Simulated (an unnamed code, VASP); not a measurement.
# CrI2 (CdI2 prototype) in two plane-wave programs, part 2 of 2

Aim: how closely do two programs agree when they are given the same cell, functional and k mesh? The cell is invented: As first built, before any earlier steps moved the atoms or strained the cell (in the runner's words): CdI2 prototype, lattice guessed from radii. It may not be a known or stable phase. The cell is taken from a series of runs on this material, whose earlier steps may have relaxed, scaled, displaced or heated it; both programs get it as it stands.

VASP 6.6.1 and the unnamed code.

So far: Starting point; the unnamed code: single point, PBE0.

**3. VASP: single point, PBE0**

Level of this step: PBE0, spin-polarised from an antiferromagnetic start; plane waves and PAW (Cr_pv, I); invented cell (VASP).

The same cell, functional, mesh and smearing now go to VASP, with its own data sets.

Lines of VASP's logs that name or quote its potential files are left out.

The run reads the wave functions of an earlier VASP run, which isn't shown here.

Input file INCAR:

```
SYSTEM = CrI2
PREC = Accurate
ENCUT = 400
EDIFF = 1E-06
NELM = 100
ISMEAR = -1
SIGMA = 0.05
LREAL = .FALSE.
ALGO = Normal
LHFCALC = .TRUE.
AEXX = 0.25
GGA = PE
LASPH = .TRUE.
NBANDS = 35
ISPIN = 2
MAGMOM = 3.69 -3.69 0.02 -0.02 0.02 -0.02
LMAXMIX = 4
PRECFOCK = Fast
LORBIT = 11
LWAVE = .FALSE.
LCHARG = .FALSE.
KPAR = 4
NCORE = 4
ISIF = 2
```

Input file POSCAR:

```
CrI2
1.0
    2.1092550830     -3.6532785910      0.0000000000
    5.9925868330      3.4598769090      0.1018667660
   -3.9668807510      0.1452222530      6.5813448100
Cr I
2 4
Direct
    0.0000000000      0.0000000000      0.0000000000
    0.5000000000      0.5000000000      0.0000000000
    0.6236477180      0.2984603260      0.2472954350
    0.1236477180      0.7984603260      0.2472954350
    0.3763522820      0.7015396740      0.7527045650
    0.8763522830      0.2015396740      0.7527045650
```

Input file KPOINTS:

```
Automatic mesh
0
Gamma
4 3 4
0 0 0
```

PAW data sets: Cr_pv and I (PBE family, release 64).

On the command line:

```
$ mpirun -np 16 vasp_std
```

Numbers of over 12 decimals in the logs are rounded to 6 here.

The program printed:

```text
[banner, memory and clock lines left out]
running   16 mpi-ranks, on    1 nodes
 distrk:  each k-point on    4 cores,    4 groups
 distr:  one band on    4 cores,    1 groups

 POSCAR found type information on POSCAR CrI
 POSCAR found :  2 types and       6 ions
 LDA part: xc-table for (Slater+PW92), standard interpolation
 found WAVECAR, reading the header
 POSCAR, INCAR and KPOINTS ok, starting setup
 FFT: planning ... GRIDC
 FFT: planning ... GRID_SOFT
 FFT: planning ... GRID
 reading WAVECAR
 the WAVECAR file was read successfully
 initial charge from wavefunction
 entering main loop
       N       E                     dE             d eps       ncg     rms          rms(c)
DAV:   1    -0.414815186251E+02   -0.41482E+02   -0.31804E+00  2952   0.123E+01    0.733E+00
DAV:   2    -0.418490573536E+02   -0.36754E+00   -0.68498E-01  2714   0.590E+00    0.531E+00
DAV:   3    -0.418535865448E+02   -0.45292E-02   -0.10631E-01  2747   0.204E+00    0.354E+00
DAV:   4    -0.418462940872E+02    0.72925E-02   -0.16501E-02  2836   0.797E-01    0.233E+00
DAV:   5    -0.418438980456E+02    0.23960E-02   -0.36798E-03  2900   0.591E-01    0.142E+00
DAV:   6    -0.418430481551E+02    0.84989E-03   -0.10053E-03  3024   0.234E-01    0.809E-01
DAV:   7    -0.418428752629E+02    0.17289E-03   -0.29184E-04  3434   0.119E-01    0.457E-01
DAV:   8    -0.418428268857E+02    0.48377E-04   -0.73675E-05  3255   0.585E-02    0.260E-01
DAV:   9    -0.418428235730E+02    0.33126E-05   -0.29707E-05  3272   0.451E-02    0.153E-01
DAV:  10    -0.418428231188E+02    0.45424E-06   -0.10679E-05  3113   0.234E-02    0.865E-02
DAV:  11    -0.418428243660E+02   -0.12472E-05   -0.30692E-06  2499   0.130E-02    0.504E-02
DAV:  12    -0.418428247979E+02   -0.43190E-06   -0.10283E-06  1971   0.715E-03
   1 F= -.41842825E+02 E0= -.41842825E+02  d E =-.591294E-10  mag=    -0.0000
```

OUTCAR, selected parts (step 3):

```text
ion  position               nearest neighbor table
   1  0.000  0.000  0.000-   4 2.75   6 2.75   5 2.95   3 2.95   3 2.95   5 2.95
   2  0.500  0.500  0.000-   3 2.75   5 2.75   6 2.95   4 2.95   4 2.95   6 2.95
   3  0.624  0.298  0.247-   2 2.75   1 2.95   1 2.95
   4  0.124  0.798  0.247-   1 2.75   2 2.95   2 2.95
   5  0.376  0.702  0.753-   2 2.75   1 2.95   1 2.95
   6  0.876  0.202  0.753-   1 2.75   2 2.95   2 2.95

  LATTYP: Found a base centered monoclinic cell.
 ALAT       =    14.7814047418
 B/A-ratio  =     0.2853896285
 C/A-ratio  =     0.4681842338
 COS(beta)  =    -0.4418462050

 Subroutine GETGRP returns: Found  4 space group operations
 (whereof  4 operations were pure point group operations)

The static configuration has the point symmetry C_2h.

 Found     17 irreducible k-points:

   k-points           NKPTS =     17   k-points in BZ     NKDIM =     48   number of bands    NBANDS=     35

   dimension x,y,z NGX =    28 NGY =   48 NGZ =   50
   dimension x,y,z NGXF=    56 NGYF=   96 NGZF=  100

   ENCUT  =  400.0 eV  29.40 Ry    5.42 a.u.   6.88 11.29 12.53*2*pi/ulx,y,z

   NELECT =      52.0000    total number of electrons

 k-points in reciprocal lattice and weights: Automatic mesh
   0.00000000  0.00000000  0.00000000       0.021
   0.25000000 -0.00000000 -0.00000000       0.083
   0.50000000 -0.00000000 -0.00000000       0.042
   0.00000000  0.33333333  0.00000000       0.042
   0.25000000  0.33333333 -0.00000000       0.083
   0.50000000  0.33333333 -0.00000000       0.083
  -0.25000000  0.33333333  0.00000000       0.083
   0.00000000 -0.00000000  0.25000000       0.042
   0.25000000 -0.00000000  0.25000000       0.083
[...]
0.00000000 -0.00000000  0.50000000       0.021
   0.00000000  0.33333333  0.50000000       0.042

  exchange ACFDT corr.  =         0.00000000  see jH, gK, PRB 81, 115126

 average (electrostatic) potential at core
       1 -64.7400       2 -64.7400       3 -87.4693       4 -87.4693       5 -87.4693
       6 -87.4693

 E-fermi :   4.4969

 spin component 1
 k-point     1 :       0.0000    0.0000    0.0000
  band No.  band energies     occupation
    ...
     22       1.7089      1.00000
     23       2.2798      1.00000
     24       2.3528      1.00000
     25       2.5243      1.00000
     26       3.1167      1.00000
     27       6.3883      0.00000
     28       7.9178      0.00000
     29       8.0620      0.00000
     30       8.6759      0.00000
     31       8.7090      0.00000
    ...

 k-point     2 :       0.2500   -0.0000   -0.0000
  band No.  band energies     occupation
    ...
     22       1.4190      1.00000
     23       1.6997      1.00000
     24       1.7369      1.00000
     25       2.0781      1.00000
     26       3.1832      1.00000
     27       6.2914      0.00000
     28       8.3165      0.00000
     29       8.5041      0.00000
     30       8.6332      0.00000
     31       8.7684      0.00000
    ...

 k-point     3 :       0.5000   -0.0000   -0.0000
  band No.  band energies     occupation
    ...
     22       1.1970      1.00000
     23       1.4629      1.00000
     24       1.5266      1.00000
     25       1.6632      1.00000
     26       3.1220      1.00000
     27       5.9467      0.00000
     28       8.0915      0.00000
     29       8.3571      0.00000
     30       8.5261      0.00000
     31       9.4260      0.00000
    ...

 k-point     4 :       0.0000    0.3333    0.0000
  band No.  band energies     occupation
    ...
     22       1.5830      1.00000
     23       1.6323      1.00000
     24       1.9375      1.00000
     25       2.0442      1.00000
     26       3.3784      1.00000
     27       6.2320      0.00000
     28       7.8156      0.00000
     29       8.4820      0.00000
     30       8.7058      0.00000
     31       8.7271      0.00000
    ...

 k-point     5 :       0.2500    0.3333   -0.0000
  band No.  band energies     occupation
    ...
     22       1.4647      1.00000
     23       1.5643      1.00000
     24       1.8099      1.00000
     25       2.1598      1.00000
     26       2.6737      1.00000
     27       6.2644      0.00000
     28       8.1672      0.00000
     29       8.4443      0.00000
     30       8.5491      0.00000
     31       8.8497      0.00000
    ...

 k-point     6 :       0.5000    0.3333   -0.0000
  band No.  band energies     occupation
    ...
     22       1.2731      1.00000
     23       1.3357      1.00000
     24       1.6523      1.00000
     25       1.7238      1.00000
     26       3.0841      1.00000
     27       6.2290      0.00000
     28       7.8601      0.00000
     29       8.2227      0.00000
     30       8.3346      0.00000
     31       8.8819      0.00000
    ...

  Total        0.2714522      0.5661835      0.7415738     -0.2552530      0.1811781      0.3130616
  in kB        2.2469602      4.6866150      6.1384177     -2.1128706      1.4997113      2.5913848
  external PRESSURE =       4.3573309 kB  Pullay stress =       0.0000000 kB

  energy-cutoff  :      400.00
  volume of cell :      193.56
      direct lattice vectors                 reciprocal lattice vectors
     2.109255083 -3.653278591  0.000000000     0.117566758 -0.205848445  0.075405118
     5.992586833  3.459876909  0.101866766     0.124219256  0.071719167  0.073290151
    -3.966880751  0.145222253  6.581344810    -0.001922679 -0.001110077  0.150810237

 POSITION                                       TOTAL-FORCE (eV/Angst)
 -----------------------------------------------------------------------------------
      0.00000      0.00000      0.00000         0.000000     -0.000000      0.000000
      4.05092     -0.09670      0.05093         0.000000     -0.000000      0.000000
      2.12299     -1.20981      1.65794         0.038142      0.022021     -0.179921
      4.06466      2.34677      1.70887         0.038142      0.022021     -0.179921
      2.01197      1.16163      5.02527        -0.038142     -0.022021      0.179921
      0.07031     -2.39495      4.97434        -0.038142     -0.022021      0.179921
 -----------------------------------------------------------------------------------
    total drift:                               -0.000001      0.000001      0.000000

  FREE ENERGIE OF THE ION-ELECTRON SYSTEM (eV)
  ---------------------------------------------------
  free  energy   TOTEN  =       -41.8428247979 eV

  energy  without entropy=      -41.8428247978  energy(sigma->0) =      -41.84282480

 total charge
# of ion       s       p       d       tot
------------------------------------------
    1        0.198   6.146   4.068  10.412
    2        0.198   6.146   4.068  10.412
    3        1.504   2.887   0.020   4.411
    4        1.504   2.887   0.020   4.411
    5        1.504   2.887   0.020   4.411
    6        1.504   2.887   0.020   4.411
--------------------------------------------------
tot          6.411  23.841   8.216  38.468

 magnetization (x)
# of ion       s       p       d       tot
------------------------------------------
    1        0.031   0.024   3.679   3.734
    2       -0.031  -0.024  -3.679  -3.734
    3        0.003   0.021   0.001   0.025
    4       -0.003  -0.021  -0.001  -0.025
    5        0.003   0.021   0.001   0.025
    6       -0.003  -0.021  -0.001  -0.025
--------------------------------------------------
tot          0.000   0.000   0.000   0.000

[... 1 further part left out ...]
```

The magnetic state follows from one typed start and may not be the lowest.

**4. Side by side**

Known differences besides the potentials themselves: exact exchange at q = 0 is treated differently, which shows on coarse meshes; VASP keeps PBE cores, the unnamed code makes them for the functional; the data sets hold 96 valence electrons in the unnamed code (on its default PAW (the set named soft_2) files) and 52 in VASP; the cutoff is 420 eV in the unnamed code and 400 eV in VASP; VASP takes a coarser grid for exact exchange (PRECFOCK = Fast); site moments are counted in spheres of each program's own size. Total energies have different zeros and are not compared.

The two programs side by side:

| quantity | unnamed code | VASP | difference |
| --- | --- | --- | --- |
| gap on the k mesh (eV) | 2.555 | 2.518 | +0.038 |
| moment on Cr1 (μB) | 3.69 | 3.73 | -0.05 |
| moment on Cr2 (μB) | -3.69 | -3.73 | +0.05 |

A gap on the mesh is an upper bound, since the band edges may lie between its points.

**5. Results**

| Item | Value |
| --- | --- |
| difference in gap on the k mesh (single point, PBE0) | 0.038 eV |

The difference in gap on the k mesh is 0.038 eV (single point, PBE0), within the 0.08 eV picked in this series as the mark of a large difference. The data sets hold unlike numbers of valence electrons (96 in the unnamed code and 52 in VASP), so part of the differences may come from the potentials. How closely two codes agree says nothing of how well the functional describes the real material.

[Lines on the potential files, build, host, timing and source positions are cut from VASP's logs without a mark.]

[Logs are printed without paths, hosts, clocks, repeated set-up lines and the standing remarks that a program may print on its own settings, such as how far it seeks lower states.]

[Hosts, paths, dates, database ids (printed as entryN), source tags and the programs' standing remarks are cut or masked in the printed files.]

[VASP runs that did not converge can be left out without a line of their own.]
